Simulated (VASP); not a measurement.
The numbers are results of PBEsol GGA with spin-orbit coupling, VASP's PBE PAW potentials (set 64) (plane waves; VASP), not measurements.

VASP input:

### INCAR
```
SYSTEM = InSe
PREC = Accurate; ENCUT = 300; LREAL = .False.
LASPH = .True.
EDIFF = 1E-6; NELM = 100; ALGO = Normal
LMAXMIX = 4
ISMEAR = 0; SIGMA = 0.01
GGA = PS; GGA_COMPAT = .False.
MAGMOM = 12*0.0; LSORBIT = .True.; LNONCOLLINEAR = .True.
ISIF = 2
LWAVE = .False.; LCHARG = .False.; LORBIT = 11
```

**KPOINTS**
```
Automatic mesh
0
Gamma
5 5 4
0 0 0
```

POSCAR:
```
InSe
6.1780630
  0.9430779518  -0.3325718757   0.0000000000
  0.9430779518   0.3325718757   0.0000000000
 -0.2789275538   0.0000000000   0.7723054945
In Se
2 2
Cart
 -0.0549903572  -0.0000000000   0.7361307051
  1.6622187069  -0.0000000000   0.0361747894
  0.5472027048   0.0000000000   0.2556640109
  1.0600256449  -0.0000000000   0.5166414836
```

POTCAR, in this order: In_d Se (PBE.64 set). Program: vasp_ncl.

Output

**OSZICAR**
```
       N       E                     dE             d eps       ncg     rms          rms(c)
DAV:   1     0.315334561880E+03    0.31533E+03   -0.12662E+04  3036   0.127E+03
DAV:   2     0.258698037385E+02   -0.28946E+03   -0.28167E+03  3170   0.375E+02
DAV:   3    -0.139466167297E+02   -0.39816E+02   -0.38878E+02  3716   0.163E+02
DAV:   4    -0.160291831857E+02   -0.20826E+01   -0.20721E+01  3672   0.375E+01
DAV:   5    -0.160989152169E+02   -0.69732E-01   -0.69699E-01  3914   0.630E+00    0.647E+00
DAV:   6    -0.156357083558E+02    0.46321E+00   -0.81558E-01  3962   0.180E+01    0.385E+00
DAV:   7    -0.156069182243E+02    0.28790E-01   -0.41499E-01  4358   0.574E+00    0.122E+00
DAV:   8    -0.156036560202E+02    0.32622E-02   -0.44654E-02  3932   0.260E+00    0.878E-01
DAV:   9    -0.156035096283E+02    0.14639E-03   -0.75226E-03  4266   0.624E-01    0.369E-01
DAV:  10    -0.156034646466E+02    0.44982E-04   -0.18098E-03  3958   0.739E-01    0.137E-01
DAV:  11    -0.156034537771E+02    0.10870E-04   -0.37159E-04  3928   0.307E-01    0.524E-02
DAV:  12    -0.156034673767E+02   -0.13600E-04   -0.70692E-05  4454   0.617E-02    0.347E-02
DAV:  13    -0.156034688137E+02   -0.14370E-05   -0.37869E-06  3394   0.190E-02    0.131E-02
DAV:  14    -0.156034683607E+02    0.45310E-06   -0.21309E-06  2808   0.144E-02
   1 F= -.15603468E+02 E0= -.15603468E+02  d E =-.390064E-40  mag=     0.0000    -0.0000     0.0000
```

OUTCAR:
```
------------------------ aborting loop because EDIFF is reached ----------------------------------------
  FORCE on cell =-STRESS in cart. coord.  units (eV):
  Direction    XX          YY          ZZ          XY          YZ          ZX
  --------------------------------------------------------------------------------------
  Total       -1.1797227     -0.8542985     -0.8112325      0.0000000      0.0000000      0.0147476
  in kB      -16.5455535    -11.9814945    -11.3774959      0.0000000      0.0000000      0.2068345
  external PRESSURE =     -13.3015146 kB  Pullay stress =       0.0000000 kB
  volume of cell :      114.24
      direct lattice vectors                 reciprocal lattice vectors
     5.826395000 -2.054650000  0.000000000     0.085816358 -0.243350449  0.030993625
     5.826395000  2.054650000  0.000000000     0.085816358  0.243350449  0.030993625
    -1.723232000  0.000000000  4.771352000     0.000000000  0.000000000  0.209584202
 POSITION                                       TOTAL-FORCE (eV/Angst)
 -----------------------------------------------------------------------------------
     -0.33973      0.00000      4.54786         0.009719      0.000000      0.013130
     10.26929      0.00000      0.22349        -0.009719      0.000000     -0.013130
      3.38065      0.00000      1.57951        -0.013213      0.000000      0.074899
      6.54891      0.00000      3.19184         0.013213      0.000000     -0.074899
 -----------------------------------------------------------------------------------
    total drift:                                0.000000      0.000000     -0.000000
  FREE ENERGIE OF THE ION-ELECTRON SYSTEM (eV)
  ---------------------------------------------------
  free  energy   TOTEN  =       -15.6034683607 eV

  energy  without entropy=      -15.6034683607  energy(sigma->0) =      -15.60346836

 total charge

# of ion       s       p       d       tot
------------------------------------------
    1        0.869   0.616   9.876  11.361
    2        0.869   0.616   9.876  11.361
    3        1.473   2.314   0.023   3.810
    4        1.473   2.314   0.023   3.810
--------------------------------------------------
tot          4.684   5.861  19.797  30.342

 magnetization (x)

# of ion       s       p       d       tot
------------------------------------------
    1        0.000   0.000   0.000   0.000
    2        0.000   0.000   0.000   0.000
    3        0.000   0.000   0.000   0.000
    4        0.000   0.000   0.000   0.000
--------------------------------------------------
tot          0.000   0.000   0.000   0.000

 magnetization (y)

# of ion       s       p       d       tot
------------------------------------------
    1       -0.000   0.000  -0.000  -0.000
    2       -0.000   0.000  -0.000  -0.000
    3        0.000   0.000  -0.000   0.000
    4        0.000   0.000  -0.000   0.000
--------------------------------------------------
tot         -0.000   0.000  -0.000  -0.000

 magnetization (z)

# of ion       s       p       d       tot
------------------------------------------
    1        0.000   0.000   0.000   0.000
    2        0.000   0.000   0.000   0.000
    3        0.000   0.000   0.000   0.000
    4        0.000   0.000   0.000   0.000
--------------------------------------------------
tot          0.000   0.000   0.000   0.000

 Ion:    1  E_soc:     -0.0682633

 Ion:    2  E_soc:     -0.0682633

 Ion:    3  E_soc:     -0.0417052

 Ion:    4  E_soc:     -0.0417052
```
(Selected blocks of OUTCAR.)

At this cut-off the stress carries a Pulay error, which pulls relaxed volumes low.

The structure comes from a computed database's InSe entry; how it stands against other phases isn't given here. The cell was not relaxed at this level. The run is one of a series of settings (GGA_COMPAT = .FALSE., LNONCOLLINEAR = .TRUE., LSORBIT = .TRUE., MAGMOM = 0.0 0.0 0.0 0.0 0.0 0.0 0.0 0.0 0.0 0.0 0.0 0.0, program vasp_ncl against the base run), some of them coarse on purpose.
